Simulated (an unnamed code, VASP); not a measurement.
# SnCl2: VASP beside the unnamed code, part 2 of 2

One calculation is typed for both programs; each brings its own data sets. How far apart do they land? The cell is taken from a series of runs on this material, whose earlier steps may have relaxed, scaled, displaced or heated it; both programs get it as it stands.

VASP 6.6.1 and the unnamed code.

So far: Set-up; VASP: zone-centre phonons, LDA.

### 2. VASP: zone-centre phonons, LDA (continued)

Level of this step: LDA; plane waves and PAW (Sn_d, Cl) (VASP).

Numbers of over 12 decimals in the logs are rounded to 6 here.

From OUTCAR (step 2):

```text
ion  position               nearest neighbor table
   1  0.000  0.000  0.342-   2 2.81   3 2.81   2 2.81   3 2.81   3 2.81   2 2.81
   2  0.333  0.667  0.393-   1 2.81   1 2.81   1 2.81
   3  0.667  0.333  0.292-   1 2.81   1 2.81   1 2.81

  LATTYP: Found a hexagonal cell.
 ALAT       =     4.1359134386
 C/A-ratio  =     7.0601090747

 Subroutine GETGRP returns: Found 12 space group operations
 (whereof  6 operations were pure point group operations)

The static configuration has the point symmetry C_3v.
 The point group associated with its full space group is D_3d.

 Found      7 irreducible k-points:

   k-points           NKPTS =      7   k-points in BZ     NKDIM =      7   number of bands    NBANDS=     20

   dimension x,y,z NGX =    30 NGY =   30 NGZ =  216
   dimension x,y,z NGXF=    60 NGYF=   60 NGZF=  432

   ENCUT  =  500.0 eV  36.75 Ry    6.06 a.u.   7.54  7.54 53.24*2*pi/ulx,y,z

   NELECT =      28.0000    total number of electrons

 k-points in reciprocal lattice and weights: Automatic mesh
   0.00000000  0.00000000  0.00000000       0.028
   0.16666667  0.00000000  0.00000000       0.167
   0.33333333 -0.00000000  0.00000000       0.167
   0.50000000 -0.00000000  0.00000000       0.083
   0.16666667  0.16666667  0.00000000       0.167
   0.33333333  0.16666667  0.00000000       0.333
   0.33333333  0.33333333  0.00000000       0.056

 average (electrostatic) potential at core
       1-110.8325       2-103.5794       3-103.5794

  Total        0.0060259      0.0060259     -0.0073370     -0.0000000      0.0000000      0.0000000
  in kB        0.0223190      0.0223190     -0.0271750     -0.0000000      0.0000000      0.0000000
  external PRESSURE =       0.0058210 kB  Pullay stress =       0.0000000 kB

  energy-cutoff  :      500.00
  volume of cell :      432.57
      direct lattice vectors                 reciprocal lattice vectors
     4.135913439  0.000000000  0.000000000     0.241784557  0.139594379  0.000000000
    -2.067956719  3.581806106  0.000000000     0.000000000  0.279188759  0.000000000
     0.000000000  0.000000000 29.200000000     0.000000000  0.000000000  0.034246575

 POSITION                                       TOTAL-FORCE (eV/Angst)
 -----------------------------------------------------------------------------------
      0.00000      0.00000     10.00000         0.000000     -0.000000      0.000000
     -0.00000      2.38787     11.48792         0.000000      0.000000      0.010568
      2.06796      1.19394      8.51208        -0.000000     -0.000000     -0.010568
 -----------------------------------------------------------------------------------
    total drift:                                0.000000      0.000000     -0.000002

 MACROSCOPIC STATIC DIELECTRIC TENSOR (including local field effects in DFT)
 ------------------------------------------------------
           1.800671     0.000000     0.000000
           0.000000     1.800671     0.000000
           0.000000     0.000000     1.166055
 ------------------------------------------------------

 PIEZOELECTRIC TENSOR (including local field effects)  for field in x, y, z        (C/m^2)
          XX          YY          ZZ          XY          YZ          ZX
  --------------------------------------------------------------------------------
  x     0.00000     0.00000     0.00000    -0.00000     0.00000     0.00000
  y     0.00000     0.00000    -0.00000    -0.00000     0.00000     0.00000
  z     0.00000     0.00000     0.00000     0.00000     0.00000     0.00000

 BORN EFFECTIVE CHARGES (including local field effects) (in |e|, cummulative output)
 ---------------------------------------------------------------------------------
 ion    1
    1     4.21862     0.00000     0.00000
    2     0.00000     4.21862     0.00000
    3     0.00000     0.00000     0.56551
 ion    2
    1    -2.10931     0.00000     0.00000
    2     0.00000    -2.10931     0.00000
    3    -0.00000     0.00000    -0.28276
 ion    3
    1    -2.10931    -0.00000     0.00000
    2     0.00000    -2.10931     0.00000
    3    -0.00000     0.00000    -0.28276

 Eigenvectors and eigenvalues of the dynamical matrix
 ----------------------------------------------------

   1 f  =    6.329958 THz    39.772302 2PiTHz  211.144685 cm-1    26.178593 meV
             X         Y         Z           dx          dy          dz
      0.000000  0.000000 10.000000    -0.000000   -0.000000   -0.612865
     -0.000000  2.387871 11.487924    -0.000000    0.000000    0.558747
      2.067957  1.193935  8.512076     0.000000   -0.000000    0.558747

   2 f  =    5.319265 THz    33.421928 2PiTHz  177.431584 cm-1    21.998703 meV
             X         Y         Z           dx          dy          dz
      0.000000  0.000000 10.000000    -0.000000   -0.000000    0.000000
     -0.000000  2.387871 11.487924    -0.000000    0.000000    0.707107
      2.067957  1.193935  8.512076     0.000000   -0.000000   -0.707107

   3 f  =    4.628527 THz    29.081895 2PiTHz  154.391053 cm-1    19.142042 meV
             X         Y         Z           dx          dy          dz
      0.000000  0.000000 10.000000    -0.000000    0.000000    0.000000
     -0.000000  2.387871 11.487924    -0.707107   -0.000001   -0.000000
      2.067957  1.193935  8.512076     0.707107    0.000001    0.000000

   4 f  =    4.628527 THz    29.081895 2PiTHz  154.391053 cm-1    19.142042 meV
             X         Y         Z           dx          dy          dz
      0.000000  0.000000 10.000000     0.000000    0.000000   -0.000000
     -0.000000  2.387871 11.487924     0.000001   -0.707107    0.000000
      2.067957  1.193935  8.512076    -0.000001    0.707107   -0.000000

   5 f  =    2.220061 THz    13.949054 2PiTHz   74.053258 cm-1     9.181430 meV
             X         Y         Z           dx          dy          dz
      0.000000  0.000000 10.000000     0.617457    0.000001   -0.000000
     -0.000000  2.387871 11.487924    -0.556213   -0.000001   -0.000000
      2.067957  1.193935  8.512076    -0.556213   -0.000001   -0.000000

   6 f  =    2.220061 THz    13.949054 2PiTHz   74.053258 cm-1     9.181430 meV
             X         Y         Z           dx          dy          dz
      0.000000  0.000000 10.000000     0.000001   -0.617457    0.000000
     -0.000000  2.387871 11.487924    -0.000001    0.556213    0.000000
      2.067957  1.193935  8.512076    -0.000001    0.556213    0.000000

   7 f/i=    0.010843 THz     0.068128 2PiTHz    0.361682 cm-1     0.044843 meV
             X         Y         Z           dx          dy          dz
      0.000000  0.000000 10.000000     0.000000    0.000000    0.790188
     -0.000000  2.387871 11.487924     0.000000    0.000000    0.433361
      2.067957  1.193935  8.512076     0.000000    0.000000    0.433361

   8 f/i=    0.016734 THz     0.105141 2PiTHz    0.558174 cm-1     0.069205 meV
             X         Y         Z           dx          dy          dz
      0.000000  0.000000 10.000000    -0.003864   -0.786595    0.000000
     -0.000000  2.387871 11.487924    -0.002144   -0.436603    0.000000
      2.067957  1.193935  8.512076    -0.002144   -0.436603    0.000000

   9 f/i=    0.016734 THz     0.105141 2PiTHz    0.558174 cm-1     0.069205 meV
             X         Y         Z           dx          dy          dz
      0.000000  0.000000 10.000000     0.786595   -0.003864   -0.000000
     -0.000000  2.387871 11.487924     0.436603   -0.002144   -0.000000
      2.067957  1.193935  8.512076     0.436603   -0.002144   -0.000000

 MACROSCOPIC STATIC DIELECTRIC TENSOR IONIC CONTRIBUTION
 ------------------------------------------------------
           8.240683     0.000000    -0.000000
           0.000000     8.240683    -0.000000
          -0.000000    -0.000000     0.018344
 ------------------------------------------------------

 ELASTIC MODULI CONTR FROM IONIC RELAXATION (kBar)
 Direction    XX          YY          ZZ          XY          YZ          ZX
 --------------------------------------------------------------------------------
 XX         -80.2145    -45.3963    -64.0907     -0.0000     30.7327      0.0000
 YY         -45.3963    -80.2145    -64.0907      0.0000    -30.7327     -0.0000
 ZZ         -64.0907    -64.0907    -65.4024      0.0000      0.0000     -0.0000
 XY          -0.0000      0.0000      0.0000    -17.4091      0.0000     27.3934
 YZ          30.7327    -30.7327      0.0000      0.0000    -54.2532     -0.0000
 ZX           0.0000     -0.0000     -0.0000     27.3934     -0.0000    -43.1037
 --------------------------------------------------------------------------------

 PIEZOELECTRIC TENSOR IONIC CONTR  for field in x, y, z        (C/m^2)
          XX          YY          ZZ          XY          YZ          ZX
  --------------------------------------------------------------------------------
  x    -0.00000     0.00000     0.00000    -0.00000     0.00000    -0.00000
  y     0.00000     0.00000     0.00000    -0.00000     0.00000     0.00000
  z    -0.00000    -0.00000    -0.00000    -0.00000     0.00000     0.00000
```

### 3. The unnamed code: zone-centre phonons, LDA

The unnamed code runs on its default PAW (the set named soft_2) files.

The same cell, functional (in two slightly different forms) and mesh now go to the unnamed code, which takes its cutoff from its data sets.

Contents of input.yaml:

```yaml
crystal:
  lattice:
    - [4.1359134386, 0.0, 0.0]
    - [-2.0679567193, 3.5818061056, 0.0]
    - [0.0, 0.0, 29.2]
  atoms:
    - { symbol: Sn, position: [0.0, 0.0, 0.3424657534] }
    - { symbol: Cl, position: [0.3333333333, 0.6666666667, 0.3934220524] }
    - { symbol: Cl, position: [0.6666666667, 0.3333333333, 0.2915094544] }
  periodic: [true, true, false]
kpoints:
  mp_grid: { grid: [6, 6, 1] }
hamiltonian:
  xc: lda
scf:
  occupations: { method: fixed }
output:
  eigenvalues: true
phonons:
  method: dfpt
  dielectric: true
```

The run is started by

```
> dft run input.yaml --threads 2 --pin off --max-ram 5120MiB --backend cpu --events-out ev --progress --plain --runs-dir out
```

The program printed:

```text
Warning: phonons.dielectric: true without phonons.rigid_motions: the static dielectric tensor ε⁰ will be withheld (ε∞, Z* and the rows of modes are given); for a crystal or a slab, whose only rigid motions are the translations, set phonons.rigid_motions: translations
Warning: crystal.symmetry: narrowed to the stabiliser of the run's FFT grids — unitary ops 12 → 6. A phonons.method: dfpt run fills in the rows of the dynamical matrix that it does not solve by its symmetry operations, which is exact only for operations that map its FFT grids onto themselves: filled in by any other, the frequencies could depend on the order in which like atoms are typed, or, by more than the grids' own error, on where the crystal sits among the grids' points. Excluded: 6 operations. The run can therefore solve more perturbations, solve them on more k-points, or both, and cost more. [rest of the remark cut]
Engine: dft, aarch64-unknown-linux-gnu
Pseudopotentials: kind: paw
Pseudopotential: Sn, paw, valence charge 14, recommended cutoff 420 eV (normal), Sn.paw
Pseudopotential: Cl, paw, valence charge 7, recommended cutoff 420 eV (normal), Cl.paw
Functional definition: SPW92
  exchange = slater_x
  correlation = pw_c
Crystal: 3 atoms, lattice volume = 432.570 Å³
Basis set: ecut = 420 eV, 8305 PW (Γ), exchange–correlation on 60×60×400 points (8 copies of the dense FFT grid, shifted against one another)
Bands: 18, of which v1, the nominal top of the filled ones, is band 14 counted from 1 (13 counted from 0)
Symmetry: 12 space group operations
k-points: 13 of 36 (irreducible under 2 space group operations, time reversal used)
Non-local potential: Sn, projectors of the file, l = 0: 2, l = 1: 2, l = 2: 2, l = 3: 2
Non-local potential: Cl, projectors of the file, l = 0: 2, l = 1: 2, l = 2: 2
PAW form: soft (Blöchl's): semilocal exchange-correlation on the pseudo side does not see the compensation charge
PAW frozen core: Sn, regenerated for the run's functional, and the local potential with it (the file was generated under x = pbe(κ = 0.804, μ = 0.219515), c = pbe(β = 0.066725))
PAW frozen core: Cl, regenerated for the run's functional, and the local potential with it (the file was generated under x = pbe(κ = 0.804, μ = 0.219515), c = pbe(β = 0.066725))
PAW one-centre angular grid: Sn, 590 points (default); XC on 64 Gauss nodes
PAW one-centre angular grid: Cl, 110 points (default); XC on 64 Gauss nodes
Initial density: superposition of atomic densities (neutral atoms: chi_scale 0, normalization atom), corrected by the library's trained network
Initial wavefunctions: pseudopotential atomic-orbital guess
Functional: x = slater, c = lda
SCF iter   1: F=—  HF=-7970.285800 eV  |F-HF|=—  |Δ(HF+E_count)|=         —  Δρ=2.81e-3  dr2=4.44e-2  ethr=1.77e-3  ⟨swp⟩=6.5  Hψ=1311  notcnv=0  defer=21
preconditioner: auto → none  [insulator: Δε(μ)=2.010 eV  Ē_g=10.214 eV  n_scr=16 (ndim 8)  ℏωp=7.6 eV  f_vac=0.779  ε∞_Penn≈1.5]
SCF iter   2: F=—  HF=-7970.273347 eV  |F-HF|=—  |Δ(HF+E_count)|=   1.25e-2  Δρ=1.41e-3  dr2=8.53e-3  ethr=1.59e-4  ⟨swp⟩=3.9  Hψ=570  notcnv=0  defer=25
SCF iter   3: F=—  HF=-7970.270994 eV  |F-HF|=—  |Δ(HF+E_count)|=   2.35e-3  Δρ=5.82e-4  dr2=1.01e-3  ethr=3.05e-5  ⟨swp⟩=3.5  Hψ=457  notcnv=0  defer=25
SCF iter   4: F=—  HF=-7970.270790 eV  |F-HF|=—  |Δ(HF+E_count)|=   2.04e-4  Δρ=1.87e-4  dr2=1.11e-4  ethr=3.60e-6  ⟨swp⟩=2.8  Hψ=421  notcnv=0  defer=25
SCF iter   5: F=—  HF=-7970.270779 eV  |F-HF|=—  |Δ(HF+E_count)|=   1.16e-5  Δρ=4.33e-5  dr2=3.76e-6  ethr=3.96e-7  ⟨swp⟩=2.8  Hψ=464  notcnv=0  defer=25
SCF iter   6: F=—  HF=-7970.270787 eV  |F-HF|=—  |Δ(HF+E_count)|=   8.10e-6  Δρ=9.68e-6  dr2=2.95e-7  ethr=1.34e-8  ⟨swp⟩=2.4  Hψ=459  notcnv=0  defer=24
SCF iter   7: F=—  HF=-7970.270768 eV  |F-HF|=—  |Δ(HF+E_count)|=   1.93e-5  Δρ=3.61e-6  dr2=4.80e-8  ethr=1.05e-9  ⟨swp⟩=2.3  Hψ=442  notcnv=0  defer=23
SCF iter   8: F=—  HF=-7970.270768 eV  |F-HF|=—  |Δ(HF+E_count)|=   7.32e-8  Δρ=4.87e-7  dr2=1.08e-9  ethr=1.72e-10  ⟨swp⟩=2.1  Hψ=431  notcnv=0  defer=23
SCF iter   9: F=-7970.270768 eV  HF=-7970.270768 eV  |F-HF|=1.13e-10  |Δ(HF+E_count)|=   1.09e-9  Δρ=7.18e-8  dr2=1.63e-11  ethr=1.00e-12  ⟨swp⟩=24.8  Hψ=2599  notcnv=0
SCF 1 converged in 9 iterations: F = -7970.270768 eV  dr2 = 1.63e-11
  greatest PAW one-centre occupation: 0.994 electrons in one spin orbital (limit 2), on the Sn atom at site 0 (counted from 0), in its partial waves of l = 2
DFPT response loops at Γ: preconditioner auto → none (the input reference at scf.mixing.eps_inf says where Resta's filter doesn't serve); β = 0.50; Broyden in place of MSR1
── the response to a field inside a basis, on 6×6×1 k-points: an SCF that follows is theirs, and a resumed run solves both again ──
Bands: 15, of which v1, the nominal top of the filled ones, is band 14 counted from 1 (13 counted from 0)
k-points: 12 of 36 (irreducible under 2 space group operations, time reversal used)
Initial density: handed on by an earlier stage of this run
Initial wavefunctions: pseudopotential atomic-orbital guess (no wavefunctions were taken with the density)
Eigensolver: Dense (12 Hₖ)
SCF iter   1: F=—  HF=-7970.267767 eV  |F-HF|=—  |Δ(HF+E_count)|=         —  Δρ=4.62e-5  dr2=1.83e-6  ethr=1.00e-1
preconditioner: auto → none  [insulator: Δε(μ)=2.346 eV  Ē_g=8.747 eV  n_scr=16 (ndim 8)  ℏωp=7.6 eV  f_vac=0.779  ε∞_Penn≈1.7]
SCF iter   2: F=—  HF=-7970.267768 eV  |F-HF|=—  |Δ(HF+E_count)|=   5.02e-7  Δρ=2.30e-5  dr2=4.44e-7  ethr=6.54e-9
SCF iter   3: F=-7970.267768 eV  HF=-7970.267768 eV  |F-HF|=3.54e-9  |Δ(HF+E_count)|=   1.97e-7  Δρ=8.11e-7  dr2=4.61e-9  ethr=1.59e-9
SCF 1 converged in 3 iterations: F = -7970.267768 eV  dr2 = 4.61e-9
DFPT response loops at Γ: mixed as the last ones told, above
SCF converged after 9 iterations
Free energy (F): -7970.270768 eV
Harris-Foulkes:  -7970.270768 eV  (|F-HF|=1.13e-10)
Internal energy: -7970.270768 eV  (E = F + TS)
E sigma→0 (E₀):  -7970.270768 eV
Fermi energy:    -6.710955 eV
--- Per-component energies (eV) ---
  E_band       = -490.687775
  E_kinetic    = 506.872328
  E_local      = -30041.847598  (includes V_loc(G=0)·N_el)
  E_nonlocal   = 31.634869
  E_hartree    = 14847.682262
  E_xc         = -591.186956
  E_vxc        = -341.329296  (∫ρ·V_xc dr)
  E_paw        = -5239.113119  (= ΣΔE_a)
  E_vpaw       = -341.382731  (= ΣTr[D̂ρ^β])
  E_aug_tail   = 0.000201  (compensation charges beyond the density's cutoff)
  E_ewald      = 12514.881363
  E_core_change = 0.805882  (= ΣΔE_core)
  E_smearing   = -0.000000  (= −TS)
  E_closure    = 0.000000  (closes the sum)
  Σ components = -7970.270768   (vs F -7970.270768, Δ=0.00e0)
--- Band table (eV; the first three rows and the last of 13) ---
  k-point 0: bands = [... 10 lower, -8.9253, -8.9253, -8.7812, -7.5434, -4.6121, -2.7189, -2.7189, -0.5107]
  k-point 1: bands = [... 10 lower, -9.1990, -8.8164, -8.7624, -7.1328, -3.9933, -2.9588, -2.4611, -0.1673]
  k-point 2: bands = [... 10 lower, -9.4947, -8.8272, -8.7602, -7.0366, -3.6534, -2.1877, -2.0651, -0.0295]
  k-point 12: bands = [... 10 lower, -9.6647, -8.9532, -8.7282, -6.8852, -3.0778, -2.2524, -1.8873, 0.1813]
--- Phonons (Γ-DFPT): 6 representative perturbations + reference, on 13 of 36 k-points (Σ response iterations 28) ---
  ASR residual: 2.621e-4 → 0.000e0 eV/Å²; symmetrization residual: 3.075e-5 eV/Å²
  The last average, over the group as it would stand without the narrowing to the FFT grids, took up to 1.651e-5 eV/Å² of the zone centre's force constants
  ASR residual per site (eV/Å²): 2.62e-4 3.04e-5 3.06e-5
  Γ frequencies (cm⁻¹): 0.00 0.00 0.00 70.82 70.82 152.99 152.99 176.88 211.88
  ε∞ (high-frequency dielectric tensor):
        1.799312    -0.000000     0.000000
       -0.000000     1.799312    -0.000000
        0.000000    -0.000000     1.142369
  α∞ (the layer's polarisability for a field applied outside it; Å, Gaussian; ε∞ is over the cell's 29.200 Å):
        1.857331    -0.000000     0.000000
       -0.000000     1.857331    -0.000000
        0.000000    -0.000000     0.330818
  ε⁰ (static dielectric tensor): not given — the deck does not say what the cell's rigid motions are, and on a molecule in a box or a wire the rigid rotations would enter the sum over the modes at Γ. For a crystal or a slab, whose only rigid motions are the translations, set phonons.rigid_motions: translations.
  Born effective charges Z* (e; rows j = field, columns β = displacement):
    site 0:
         4.20606   -0.00000    0.00000
        -0.00000    4.20606    0.00000
         0.00000   -0.00000    0.48522
    site 1:
        -2.10303    0.00000   -0.00000
         0.00000   -2.10303   -0.00000
        -0.00000    0.00000   -0.24261
    site 2:
        -2.10303    0.00000   -0.00000
         0.00000   -2.10303   -0.00000
        -0.00000    0.00000   -0.24261
  Z* charge neutrality: 2.265e-3 e pre-enforcement
  solved inside a basis spanned on kpoints, on 6×6×1 k-points, its susceptibility summed on 10×10×1: ε∞ is read to err by 3.2e-3, Z* by 1.7e-2 e (field_mesh: kpoints solves on kpoints); Z* is corrected for what the basis lacks
  optical modes at Γ without the LO–TO term, one row a degenerate level:
      ω (cm⁻¹)  modes    IR ((D/Å)²/amu)
         70.82      2            18.3895
        152.99      2             0.0000
        176.88      1             0.0000
        211.88      1             0.1224
```

Run time: 95 s. Hardware: 2 threads of Arm Neoverse V1, shared host; peak memory 1.1 GiB.

Reading the cycles: dr2 is the Hartree energy of the density residual (eV), the measure of convergence; HF is the Harris–Foulkes estimate of the energy, which meets the free energy F at convergence.

### 4. Differences

Known differences besides the potentials themselves: fixed occupations in the unnamed code, narrow Gaussian smearing in VASP; the unnamed code cuts the interaction across the vacuum, VASP repeats the sheet without a dipole correction; VASP's response is taken on the typed mesh, the unnamed code refines its own for the field response alone; the cutoff is 420 eV in the unnamed code and 500 eV in VASP; VASP's log shows a relativistic correction to its local exchange, the unnamed code's none. Total energies have different zeros and are not compared.

Compared:

| quantity | unnamed code | VASP | difference |
| --- | --- | --- | --- |
| optical mode 1 to 2 (cm⁻¹) | 70.8 | 74.1 | -4.37 % |
| optical mode 3 to 4 (cm⁻¹) | 153.0 | 154.4 | -0.91 % |
| optical mode 5 (cm⁻¹) | 176.9 | 177.4 | -0.31 % |
| optical mode 6 (cm⁻¹) | 211.9 | 211.1 | +0.35 % |

Not compared: the dielectric constant (it scales with the vacuum, whose height the programs need not share). Modes are paired by rising frequency, not by their patterns, so a pair may set unlike modes beside each other; they are those without the splitting of longitudinal modes. Where the cell holds vacuum, a pressure given here is an average over it and none of the material.

### 5. Summary of results

```json
{
  "r.m.s. difference of the optical zone-centre modes, each program's sorted by frequency (zone-centre phonons, LDA)": "2.1 cm⁻¹",
  "difference in optical mode 1 to 2 (zone-centre phonons, LDA)": "-4.4 %"
}
```

What this shows: The r.m.s. difference of the optical zone-centre modes, each program's sorted by frequency is 2.1 cm⁻¹ (zone-centre phonons, LDA). Among the rows given in per cent, the largest difference of the zone-centre phonons, LDA pair is in optical mode 1 to 2, -4.4 %. How closely two codes agree says nothing of how well the functional describes the real material.

[Lines on the potential files, build, host, timing and source positions are cut from VASP's logs without a mark.]

[Logs are printed without paths, hosts, clocks, repeated set-up lines and the standing remarks that a program may print on its own settings, such as how far it seeks lower states.]

[Hosts, paths, dates, database ids (printed as entryN), source tags and the programs' standing remarks are cut or masked in the printed files.]

[VASP runs that did not converge can be left out without a line of their own.]
